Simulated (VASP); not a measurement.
# TiGe (Fm-3m) in VASP: further runs

Runs on TiGe. Level: PBE. Tasks: single point.

Program: VASP 6.6.1. These are calculated values, not measurements. Logs are shortened: lines on timing, memory, paths and dates and some standing lists are left out, and cuts for length are marked.

## (1) The cell of the first run

Symmetry: Fm-3m, No. 225, cubic system. The conventional cell has a = 5.158 Å, b = 5.158 Å, c = 5.158 Å, α = 90.00°, β = 90.00°, γ = 90.00°. Within 3.4 Å of Ti (site symmetry m-3m) lie 6 Ge at 2.58 Å. Within 3.4 Å of Ge (site symmetry m-3m) lie 6 Ti at 2.58 Å.

## (2) Single point, PBE

INCAR

```
SYSTEM = TiGe
ALGO     = Normal         ! electronic algorithm
EDIFF    = 1E-6           ! SCF threshold, eV
ENCUT    = 500            ! plane-wave cutoff, eV
GGA      = PE             ! functional
GGA_COMPAT= .False.      
ISIF     = 2              ! what is computed and relaxed
ISMEAR   = 0              ! smearing method
LASPH    = .True.         ! aspherical terms in the spheres
LCHARG   = .False.        ! write CHGCAR
LREAL    = .False.        ! projectors in reciprocal space
LWAVE    = .False.        ! write WAVECAR
NBANDS   = 20             ! bands
NELM     = 120            ! most SCF steps
PREC     = Accurate       ! precision mode
SIGMA    = 0.1            ! smearing width, eV
```

KPOINTS

```
k-points
0
Gamma
  6 6 6
  0 0 0
```

POSCAR

```
TiGe
1.0
    0.0000000000      2.5791202153      2.5791202153
    2.5791202153      0.0000000000      2.5791202153
    2.5791202153      2.5791202153      0.0000000000
Ti Ge
1 1
Direct
    0.0000000000      0.0000000000      0.0000000000
    0.5000000000      0.5000000000      0.5000000000
```

Potentials or basis: VASP PAW PBE potentials, release 64 (Ti_sv, Ge_d).

The run is started by

```console
> cat potpaw_PBE.64/Ti_sv/POTCAR potpaw_PBE.64/Ge_d/POTCAR > POTCAR
> mpirun -np 1 vasp_std > vasp.out
```

OUTCAR:

```text
SYSTEM = TiGe
   EDIFF = 1E-6
   ENCUT = 500
   GGA = PE
   ISIF = 2
   ISMEAR = 0
   LASPH = .True.
   LREAL = .False.
   NELM = 120
   PREC = Accurate

 ion  position               nearest neighbor table
   1  0.000  0.000  0.000-   2 2.58   2 2.58   2 2.58   2 2.58   2 2.58   2 2.58
   2  0.500  0.500  0.500-   1 2.58   1 2.58   1 2.58   1 2.58   1 2.58   1 2.58

  LATTYP: Found a face centered cubic cell.
 ALAT       =     5.1582404306

  Lattice vectors:

 A1 = (   0.0000000000,   2.5791202153,   2.5791202153)
 A2 = (   2.5791202153,   0.0000000000,   2.5791202153)
 A3 = (   2.5791202153,   2.5791202153,   0.0000000000)

Analysis of symmetry for initial positions (statically):
=====================================================================
 Subroutine PRICEL returns:
 Original cell was already a primitive cell.

 Routine SETGRP: Setting up the symmetry group for a
 face centered cubic supercell.

 Subroutine GETGRP returns: Found 48 space group operations
 (whereof 48 operations were pure point group operations)
 out of a pool of 48 trial point group operations.

The static configuration has the point symmetry O_h .

Analysis of symmetry for dynamics (positions and initial velocities):
=====================================================================
 Subroutine PRICEL returns:
 Original cell was already a primitive cell.

 Routine SETGRP: Setting up the symmetry group for a
 face centered cubic supercell.

 Subroutine GETGRP returns: Found 48 space group operations
 (whereof 48 operations were pure point group operations)
 out of a pool of 48 trial point group operations.

The dynamic configuration has the point symmetry O_h .

 Subroutine INISYM returns: Found 48 space group operations
 (whereof 48 operations are pure point group operations),
 and found     1 'primitive' translations

----------------------------------------------------------------------------------------

                                     Primitive cell

  volume of cell :      34.3119

  direct lattice vectors                    reciprocal lattice vectors
     0.000000000  2.579120215  2.579120215    -0.193864558  0.193864558  0.193864558
     2.579120215  0.000000000  2.579120215     0.193864558 -0.193864558  0.193864558
     2.579120215  2.579120215  0.000000000     0.193864558  0.193864558 -0.193864558

  length of vectors
     3.647426787  3.647426787  3.647426787     0.335783264  0.335783264  0.335783264

  position of ions in fractional coordinates (direct lattice)
     0.000000000  0.000000000  0.000000000
     0.500000000  0.500000000  0.500000000

  ion indices of the primitive-cell ions
   primitive index   ion index
                 1           1
                 2           2

----------------------------------------------------------------------------------------

 KPOINTS: k-points

Automatic generation of k-mesh.
 Grid dimensions read from file:
 generate k-points for:    6    6    6

 Generating k-lattice:

  Cartesian coordinates                     Fractional coordinates (reciprocal lattice)
    -0.032310760  0.032310760  0.032310760     0.166666667  0.000000000  0.000000000
     0.032310760 -0.032310760  0.032310760     0.000000000  0.166666667  0.000000000
     0.032310760  0.032310760 -0.032310760     0.000000000  0.000000000  0.166666667

  Length of vectors
     0.055963877  0.055963877  0.055963877

  Shift w.r.t. Gamma in fractional coordinates (k-lattice)
     0.000000000  0.000000000  0.000000000

 Subroutine IBZKPT returns following result:
 ===========================================

 Found     16 irreducible k-points:

 Following reciprocal coordinates:
            Coordinates               Weight
  0.000000  0.000000  0.000000      1.000000
  0.166667  0.000000  0.000000      8.000000
  0.333333  0.000000  0.000000      8.000000
  0.500000  0.000000  0.000000      4.000000
  0.166667  0.166667  0.000000      6.000000
  0.333333  0.166667  0.000000     24.000000
[... 8 lines left out ...]
 -0.333333  0.333333  0.166667     24.000000
 -0.333333  0.500000  0.166667     12.000000
   k-points           NKPTS =     16   k-points in BZ     NKDIM =     16   number of bands    NBANDS=     20
   number of dos      NEDOS =    301   number of ions     NIONS =      2
   total plane-waves  NPLWV =  21952
   dimension x,y,z NGX =    28 NGY =   28 NGZ =   28
   dimension x,y,z NGXF=    56 NGYF=   56 NGZF=   56
   ions per type =               1   1
   NGX,Y,Z   is equivalent  to a cutoff of  12.76, 12.76, 12.76 a.u.
   NGXF,Y,Z  is equivalent  to a cutoff of  25.52, 25.52, 25.52 a.u.
 SYSTEM =  TiGe
   PREC   = accura    normal or accurate (medium, high low for compatibility)
   ISTART =      0    job   : 0-new  1-cont  2-samecut
   ICHARG =      2    charge: 1-file 2-atom 10-const
   ISPIN  =      1    spin polarized calculation?
   LNONCOLLINEAR =      F non collinear calculations
   LSORBIT =      F    spin-orbit coupling
   LASPH  =      T    aspherical Exc in radial PAW
   ENCUT  =  500.0 eV  36.75 Ry    6.06 a.u.   6.65  6.65  6.65*2*pi/ulx,y,z
   NELM   =    120;   NELMIN=  2; NELMDL= -5     # of ELM steps
   EDIFF  = 0.1E-05   stopping-criterion for ELM
   LREAL  =      F    real-space projection
   EDIFFG = 0.1E-04   stopping-criterion for IOM
   NSW    =      0    number of steps for IOM
   IBRION =     -1    ionic relax: 0-MD 1-quasi-New 2-CG
   NFREE  =      0    steps in history (QN), initial steepest desc. (CG)
   ISIF   =      2    stress and relaxation
   ISYM   =      2    0-nonsym 1-usesym 2-fastsym
   POTIM  = 0.5000    time-step for ionic-motion
   TEBEG  =    0.0;   TEEND  =   0.0 temperature during run
   PSTRESS=    0.0 pullay stress
   NELECT =      26.0000    total number of electrons
   NUPDOWN=      -1.0000    fix difference up-down
   EMIN   =  10.00;   EMAX   =-10.00  energy-range for DOS
   EFERMI =   0.00;   METHOD = LEGACY
   ISMEAR =     0;   SIGMA  =   0.10  broadening in eV -4-tet -1-fermi 0-gaus
   EFERMI_NEDOS =   21; number of points for ismear=-14 and -15
   IALGO  =     38    algorithm
   IMIX   =      4    mixing-type and parameters
     AMIX     =   0.40;   BMIX     =  1.00
     AMIX_MAG =   1.60;   BMIX_MAG =  1.00
  volume/ion in A,a.u.               =      17.16       115.77
  Fermi-wavevector in a.u.,A,eV,Ry     =   1.492512  2.820438 30.308211  2.227591
  Thomas-Fermi vector in A             =   2.605030
   LORBIT       =      0    0 simple, 1 ext, 2 COOP (PROOUT), +10 PAW based schemes
   GGA     = PE    functional components
   LHFCALC =     F    Hartree Fock is set to
   AEXX    =    0.0000 exact exchange contribution
   IVDW    =     0    specifies the selected vdW correction
   LEPSILON=     F    determine dielectric tensor
   LRPA    =     F    only Hartree local field effects (RPA)
 non-spin polarized calculation
 Gauss-broadening in eV      SIGMA  =   0.10
  energy-cutoff  :      500.00
  volume of cell :       34.31
 maximum number of plane-waves:       893
 NGX is ok and might be reduce to    28
   NGX = 13   NGY = 13   NGZ = 13

 number of electron      25.9999988 magnetization

 Free energy of the ion-electron system (eV)
  ---------------------------------------------------
  ext. energy  EPLUGINS =         0.00000000
  ---------------------------------------------------
  free energy    TOTEN  =       -13.28417854 eV

  energy without entropy =      -13.27918294  energy(sigma->0) =      -13.28168074

 E-fermi :   7.7695     XC(G=0): -11.5691

 val. band max:        7.7328090992   @ k =   0.3333   0.3333   0.0000
 cond. band min:       7.9344686538   @ k =   0.0000   0.0000   0.0000
 fundamental gap:      0.2016595546
 Fermi energy:         7.7695113202

 k-point     1 :       0.0000    0.0000    0.0000
  band No.  band energies     occupation
      1     -49.2506      2.00000
      2     -25.4976      2.00000
      3     -25.4976      2.00000
      4     -25.4976      2.00000
      5     -16.0825      2.00000
      6     -16.0825      2.00000
[... 12 lines left out ...]
     19      16.7741      0.00000
     20      17.3141      0.00000

 k-point     2 :       0.1667    0.0000    0.0000
  band No.  band energies     occupation
      1     -49.2487      2.00000
      2     -25.5194      2.00000
      3     -25.5019      2.00000
      4     -25.5019      2.00000
      5     -16.0764      2.00000
      6     -16.0764      2.00000
[... 12 lines left out ...]
     19      16.4320      0.00000
     20      18.4344      0.00000

 k-point     3 :       0.3333    0.0000    0.0000
  band No.  band energies     occupation
      1     -49.2450      2.00000
      2     -25.5625      2.00000
      3     -25.5103      2.00000
      4     -25.5103      2.00000
      5     -16.0645      2.00000
      6     -16.0645      2.00000
[... 12 lines left out ...]
     19      14.4168      0.00000
     20      17.3420      0.00000

 k-point     4 :       0.5000    0.0000    0.0000
  band No.  band energies     occupation
      1     -49.2431      2.00000
      2     -25.5838      2.00000
      3     -25.5145      2.00000
      4     -25.5145      2.00000
      5     -16.0588      2.00000
      6     -16.0588      2.00000
[... 12 lines left out ...]
     19      15.0159      0.00000
     20      15.9753      0.00000

 k-point     5 :       0.1667    0.1667    0.0000
  band No.  band energies     occupation
      1     -49.2481      2.00000
      2     -25.5209      2.00000
      3     -25.5053      2.00000
      4     -25.5053      2.00000
      5     -16.0800      2.00000
      6     -16.0720      2.00000
[... 12 lines left out ...]
     19      17.0007      0.00000
     20      18.3141      0.00000

 k-point     6 :       0.3333    0.1667    0.0000
  band No.  band energies     occupation
      1     -49.2451      2.00000
      2     -25.5506      2.00000
      3     -25.5144      2.00000
      4     -25.5133      2.00000
      5     -16.0728      2.00000
      6     -16.0658      2.00000
[... 12 lines left out ...]
     19      16.1744      0.00000
     20      16.7285      0.00000

 k-point     7 :       0.5000    0.1667    0.0000
  band No.  band energies     occupation
      1     -49.2426      2.00000
      2     -25.5741      2.00000
      3     -25.5247      2.00000
      4     -25.5178      2.00000
      5     -16.0641      2.00000
      6     -16.0620      2.00000
[... 12 lines left out ...]
     19      14.9077      0.00000
     20      17.4462      0.00000
[... 93 lines left out ...]
 k-point    12 :      -0.3333    0.3333    0.0000
  band No.  band energies     occupation
      1     -49.2415      2.00000
      2     -25.5562      2.00000
      3     -25.5510      2.00000
      4     -25.5215      2.00000
      5     -16.0738      2.00000
      6     -16.0603      2.00000
[... 12 lines left out ...]
     19      14.9572      0.00000
     20      19.5516      0.00000

 k-point    13 :       0.5000    0.5000    0.0000
  band No.  band energies     occupation
      1     -49.2410      2.00000
      2     -25.5720      2.00000
      3     -25.5277      2.00000
      4     -25.5277      2.00000
      5     -16.0807      2.00000
      6     -16.0726      2.00000
[... 12 lines left out ...]
     19      13.5530      0.00000
     20      16.7585      0.00000

 k-point    14 :       0.5000    0.3333    0.1667
  band No.  band energies     occupation
      1     -49.2427      2.00000
      2     -25.5612      2.00000
      3     -25.5307      2.00000
      4     -25.5200      2.00000
      5     -16.0729      2.00000
      6     -16.0628      2.00000
[... 12 lines left out ...]
     19      16.5494      0.00000
     20      17.3305      0.00000

 k-point    15 :      -0.3333    0.3333    0.1667
  band No.  band energies     occupation
      1     -49.2415      2.00000
      2     -25.5624      2.00000
      3     -25.5412      2.00000
      4     -25.5251      2.00000
      5     -16.0737      2.00000
      6     -16.0605      2.00000
[... 12 lines left out ...]
     19      16.5348      0.00000
     20      17.6928      0.00000

 k-point    16 :      -0.3333    0.5000    0.1667
  band No.  band energies     occupation
      1     -49.2410      2.00000
      2     -25.5611      2.00000
      3     -25.5390      2.00000
      4     -25.5323      2.00000
      5     -16.0790      2.00000
      6     -16.0643      2.00000
[... 12 lines left out ...]
     19      16.1833      0.00000
     20      17.3679      0.00000

------------------------ aborting loop because EDIFF is reached ----------------------------------------

  FORCE on cell =-STRESS in cart. coord.  units (eV):
  Direction    XX          YY          ZZ          XY          YZ          ZX
  --------------------------------------------------------------------------------------
  -------------------------------------------------------------------------------------
  Total        0.4981783      0.4981783      0.4981783      0.0000000     -0.0000000     -0.0000000
  in kB       23.2621904     23.2621904     23.2621904      0.0000000     -0.0000000     -0.0000000
  external PRESSURE =      23.2621904 kB  Pullay stress =       0.0000000 kB

 VOLUME and BASIS-vectors are now :
 -----------------------------------------------------------------------------
  energy-cutoff  :      500.00
  volume of cell :       34.31
      direct lattice vectors                 reciprocal lattice vectors
     0.000000000  2.579120215  2.579120215    -0.193864558  0.193864558  0.193864558
     2.579120215  0.000000000  2.579120215     0.193864558 -0.193864558  0.193864558
     2.579120215  2.579120215  0.000000000     0.193864558  0.193864558 -0.193864558

 POSITION                                       TOTAL-FORCE (eV/Angst)
 -----------------------------------------------------------------------------------
      0.00000      0.00000      0.00000         0.000000      0.000000     -0.000000
      2.57912      2.57912      2.57912         0.000000     -0.000000      0.000000
 -----------------------------------------------------------------------------------
    total drift:                                0.000000      0.000000      0.000000

  FREE ENERGIE OF THE ION-ELECTRON SYSTEM (eV)
  ---------------------------------------------------
  free  energy   TOTEN  =       -13.2841785382 eV

  energy  without entropy=      -13.2791829355  energy(sigma->0) =      -13.28168074
```

Run time: 10 s. Hardware: 1 thread of Intel Xeon Platinum 8375C at 2.90GHz (Ice Lake), shared host; peak memory 0.16 GiB.

Results:

- Free energy: -13.2842 eV
- Pressure: 2.3 GPa
- Band gap on the k mesh: zero (band 13 reaches 8.09 eV, above the bottom of band 14 at 7.71 eV)

[end of part 1 of 3]
